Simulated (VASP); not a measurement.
Wanted: the native input for a VASP 6.6.1 run.

| Item | Value |
| --- | --- |
| Task | relaxation of the atoms |
| Functional | RPBE |
| Potentials or basis | VASP PAW PBE potentials, release 64 (Cd, Ni) |
| Cutoff | 520 eV |
| k mesh | 7 × 7 × 7 |
| Occupations | methfessel-paxton, width 0.1 eV |
| Spin | collinear spin, ferromagnetic start |
| Starting moments | [0.0, 0.0, 1.0] μB |
| Further INCAR settings | ALGO = Normal; EDIFF = 1e-06; IBRION = 2; EDIFFG = -0.005; NSW = 40 |

The structure of Cd2Ni lies in POSCAR:

```
Cd2Ni
1.0
    2.2586202200      1.3040149900      3.4438874300
   -2.2586202200      1.3040149900      3.4438874300
    0.0000000000     -2.6080299800      3.4438874300
Cd Ni
2 1
Direct
    0.0595662400      0.0595662400      0.0595662400
    0.3764477100      0.3764477100      0.3764477100
    0.7703181200      0.7703181200      0.7703181200
```

The cell was built by a generator and needn't be a form met in nature.

These files were run (other wordings do the same):

INCAR

```
ALGO = Normal ; EDIFF = 1E-6
EDIFFG = -0.005 ; ENCUT = 520
GGA = RP ; IBRION = 2
ISIF = 2 ; ISMEAR = 1
ISPIN = 2 ; LASPH = True
LCHARG = False ; LMAXMIX = 4
LORBIT = 11 ; LREAL = False
LWAVE = False ; MAGMOM = 0 0 1
NELM = 120 ; NSW = 40
PREC = Accurate ; SIGMA = 0.1
```

KPOINTS

```
k-points
0
Gamma
  7 7 7
```

Potentials or basis: VASP PAW PBE potentials, release 64 (Cd, Ni).

The run is started by

```console
$ cat potpaw_PBE.64/Cd/POTCAR potpaw_PBE.64/Ni/POTCAR > POTCAR
$ mpirun -np 1 vasp_std > vasp.out
```

Results of the run:

```json
{"Energy gained by relaxing": "62.3 meV/atom", "Ionic steps": "16", "Pressure after relaxing": "5.3 GPa", "Largest force after relaxing": "0.003 eV/Å", "Band gap on the k mesh": "none (metal or under the smearing width)", "Net moment": "0.00 μB per cell", "Valence electrons inside the program's atomic spheres": "Cd 10.45, 10.36; Ni 9.03"}
```

Caveat: the PAW data sets were made with another functional, which shifts forces and pressure a little.

Wall time 9.7 min on 1 thread of Intel(R) Xeon(R) Platinum 8259CL CPU @ 2.50GHz (Skylake/Cascade Lake), with other jobs on the host, peak memory 0.26 GiB.
